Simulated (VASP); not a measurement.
These are PBE GGA + U (Dudarev), VASP's PBE PAW potentials (set 64) (plane waves; VASP 6.6.1) values and carry that method's errors.

VASP input:

POSCAR:
```
NiO
2.9587090
  0.0000000000   0.7071067144   0.7071067144
  0.7071067144   0.0000000000   0.7071067144
  0.7071067144   0.7071067144   0.0000000000
Ni O
1 1
Cart
  0.0000000000   0.0000000000   0.0000000000
  0.7071067144   0.7071067144   0.7071067144
```

**KPOINTS**
```
K-points
0
Gamma
  11 11 11
```

**INCAR**
```
SYSTEM = NiO
PREC = Accurate; ENCUT = 400; LREAL = .FALSE.
LASPH = .TRUE.
EDIFF = 1E-6; NELM = 100; ALGO = Normal
LMAXMIX = 4
ISMEAR = -1; SIGMA = 0.01
GGA = PE
ISPIN = 2
LDAUL = 2 -1
LDAUU = 8.0 0
LDAUJ = 0 0
LDAU = .TRUE.; LDAUTYPE = 2
ISIF = 2
LWAVE = .FALSE.; LCHARG = .FALSE.; LORBIT = 11
```

POTCAR, in this order: Ni O (PBE.64 set). Program: vasp_std. The INCAR's line for the spin-polarised start is left out here.

What VASP printed:

File OUTCAR:
```
 ion  position               nearest neighbor table
   1  0.000  0.000  0.000-   2 2.09   2 2.09   2 2.09   2 2.09   2 2.09   2 2.09
   2  0.500  0.500  0.500-   1 2.09   1 2.09   1 2.09   1 2.09   1 2.09   1 2.09
  LATTYP: Found a face centered cubic cell.
 ALAT       =     4.1842460000
 Subroutine PRICEL returns:
 Original cell was already a primitive cell.
 Subroutine GETGRP returns: Found 48 space group operations
The static configuration has the point symmetry O_h .
The dynamic configuration has the point symmetry O_h .
The overall configuration has the point symmetry O_h .
 Subroutine INISYM returns: Found 48 space group operations
 Subroutine IBZKPT returns following result:
 Found     56 irreducible k-points:

 Following reciprocal coordinates:
            Coordinates               Weight
  0.000000  0.000000  0.000000      1.000000
  0.090909  0.000000  0.000000      8.000000
  0.181818  0.000000  0.000000      8.000000
  0.272727  0.000000  0.000000      8.000000
  0.363636  0.000000  0.000000      8.000000
  0.454545  0.000000  0.000000      8.000000
  0.090909  0.090909  0.000000      6.000000
  0.181818  0.090909  0.000000     24.000000
  0.272727  0.090909  0.000000     24.000000
  0.363636  0.090909  0.000000     24.000000
  0.454545  0.090909  0.000000     24.000000
 -0.454545  0.090909  0.000000     24.000000
 -0.363636  0.090909  0.000000     24.000000
 -0.272727  0.090909  0.000000     24.000000
 -0.181818  0.090909  0.000000     24.000000
 -0.090909  0.090909  0.000000     12.000000
  0.181818  0.181818  0.000000      6.000000
  0.272727  0.181818  0.000000     24.000000
  0.363636  0.181818  0.000000     24.000000
  0.454545  0.181818  0.000000     24.000000
 -0.454545  0.181818  0.000000     24.000000
 -0.363636  0.181818  0.000000     24.000000
 -0.272727  0.181818  0.000000     24.000000
...
```

### OSZICAR
```
       N       E                     dE             d eps       ncg     rms          rms(c)
DAV:   1     0.760678514306E+02    0.76068E+02   -0.71090E+03  3050   0.133E+03
DAV:   2    -0.409025665990E+01   -0.80158E+02   -0.72040E+02  3177   0.254E+02
DAV:   3    -0.852447525764E+01   -0.44342E+01   -0.43566E+01  3232   0.712E+01
DAV:   4    -0.856154893898E+01   -0.37074E-01   -0.37064E-01  3237   0.644E+00
DAV:   5    -0.856211762362E+01   -0.56868E-03   -0.56868E-03  3185   0.789E-01    0.162E+01
DAV:   6    -0.925619595461E+01   -0.69408E+00   -0.21440E+01  3530   0.105E+02    0.199E+01
DAV:   7    -0.950313783226E+01   -0.24694E+00   -0.15070E+00  2982   0.296E+01    0.100E+01
DAV:   8    -0.980869093487E+01   -0.30555E+00   -0.23387E-01  3425   0.746E+00    0.645E+00
DAV:   9    -0.996092572922E+01   -0.15223E+00   -0.11602E-01  3549   0.111E+01    0.701E-01
DAV:  10    -0.996987033570E+01   -0.89446E-02   -0.40465E-02  3487   0.316E+00    0.734E-01
DAV:  11    -0.996971024243E+01    0.16009E-03   -0.32791E-03  3412   0.132E+00    0.201E-01
DAV:  12    -0.997083522114E+01   -0.11250E-02   -0.77469E-04  3094   0.981E-01    0.500E-02
DAV:  13    -0.997094499367E+01   -0.10977E-03   -0.20597E-04  3863   0.263E-01    0.130E-02
DAV:  14    -0.997095069305E+01   -0.56994E-05   -0.31724E-05  3614   0.771E-02    0.113E-02
DAV:  15    -0.997095056302E+01    0.13003E-06   -0.19409E-06  2265   0.228E-02
   1 F= -.99709506E+01 E0= -.99709506E+01  d E =-.142272E-12  mag=     2.0000
```

### OUTCAR
```
------------------------ aborting loop because EDIFF is reached ----------------------------------------
  FORCE on cell =-STRESS in cart. coord.  units (eV):
  Direction    XX          YY          ZZ          XY          YZ          ZX
  --------------------------------------------------------------------------------------
  Total       -0.8594000     -0.8594000     -0.8594000      0.0000000      0.0000000      0.0000000
  in kB      -75.1820695    -75.1820695    -75.1820695      0.0000000      0.0000000      0.0000000
  external PRESSURE =     -75.1820695 kB  Pullay stress =       0.0000000 kB
  volume of cell :       18.31
      direct lattice vectors                 reciprocal lattice vectors
     0.000000000  2.092123000  2.092123000    -0.238991685  0.238991685  0.238991685
     2.092123000  0.000000000  2.092123000     0.238991685 -0.238991685  0.238991685
     2.092123000  2.092123000  0.000000000     0.238991685  0.238991685 -0.238991685
 POSITION                                       TOTAL-FORCE (eV/Angst)
 -----------------------------------------------------------------------------------
      0.00000      0.00000      0.00000         0.000000      0.000000      0.000000
      2.09212      2.09212      2.09212        -0.000000     -0.000000     -0.000000
 -----------------------------------------------------------------------------------
    total drift:                                0.000000     -0.000000      0.000000
  FREE ENERGIE OF THE ION-ELECTRON SYSTEM (eV)
  ---------------------------------------------------
  free  energy   TOTEN  =        -9.9709505630 eV

  energy  without entropy=       -9.9709505630  energy(sigma->0) =       -9.97095056

 total charge

# of ion       s       p       d       tot
------------------------------------------
    1        0.344   0.425   8.230   8.999
    2        1.571   3.503   0.000   5.074
--------------------------------------------------
tot          1.916   3.928   8.230  14.073

 magnetization (x)

# of ion       s       p       d       tot
------------------------------------------
    1        0.012   0.013   1.858   1.883
    2        0.013   0.114   0.000   0.128
--------------------------------------------------
tot          0.025   0.127   1.858   2.011
```
(Selected blocks of OUTCAR.)

OUTCAR:
```
 val. band max:        6.4358183764   @ k =   0.4545   0.0000   0.0000

 cond. band min:       9.4566839758   @ k =   0.0000   0.0000   0.0000


 Fermi energy:         6.6768034981

 spin component 1

 k-point     1 :       0.0000    0.0000    0.0000
  band No.  band energies     occupation
      1     -12.0267      1.00000
      2      -0.5695      1.00000
      3      -0.5694      1.00000
      4       0.7290      1.00000
      5       0.7291      1.00000
      6       0.7291      1.00000
      7       5.4043      1.00000
      8       5.4043      1.00000
      9       5.4043      1.00000
     10       9.4567      0.00000
     11      23.8563      0.00000
     12      23.8563      0.00000
     13      23.8563      0.00000

 k-point     2 :       0.0909    0.0000    0.0000
  band No.  band energies     occupation
      1     -11.9297      1.00000
      2      -0.6504      1.00000
      3      -0.6503      1.00000
      4       0.6617      1.00000
      5       0.7531      1.00000
      6       0.7532      1.00000
      7       4.8678      1.00000
      8       5.5019      1.00000
      9       5.5020      1.00000
     10      10.0830      0.00000
     11      22.2420      0.00000
     12      23.9032      0.00000
     13      23.9032      0.00000

 k-point     3 :       0.1818    0.0000    0.0000
  band No.  band energies     occupation
      1     -11.6566      1.00000
      2      -0.8683      1.00000
      3      -0.8682      1.00000
      4       0.4064      1.00000
      5       0.8367      1.00000
      6       0.8367      1.00000
      7       3.9394      1.00000
      8       5.7491      1.00000
      9       5.7491      1.00000
     10      11.3280      0.00000
     11      20.3354      0.00000
     12      23.7042      0.00000
     13      23.7042      0.00000

 k-point     4 :       0.2727    0.0000    0.0000
  band No.  band energies     occupation
      1     -11.2705      1.00000
...
```

At this cut-off the stress carries a Pulay error, which pulls relaxed volumes low. The run has a spin-polarised start. With one Ni per cell the order is ferromagnetic, whereas NiO's ground state is antiferromagnetic, so the energy and band edges here are those of a higher magnetic state.

The structure comes from a computed database's NiO entry; how it stands against other phases isn't given here. The cell was not relaxed at this level. The run is one of a series of settings (LDAU = .TRUE., LDAUJ = 0 0, LDAUL = 2 -1, LDAUTYPE = 2, LDAUU = 8.0 0 against the base run), some of them coarse on purpose.
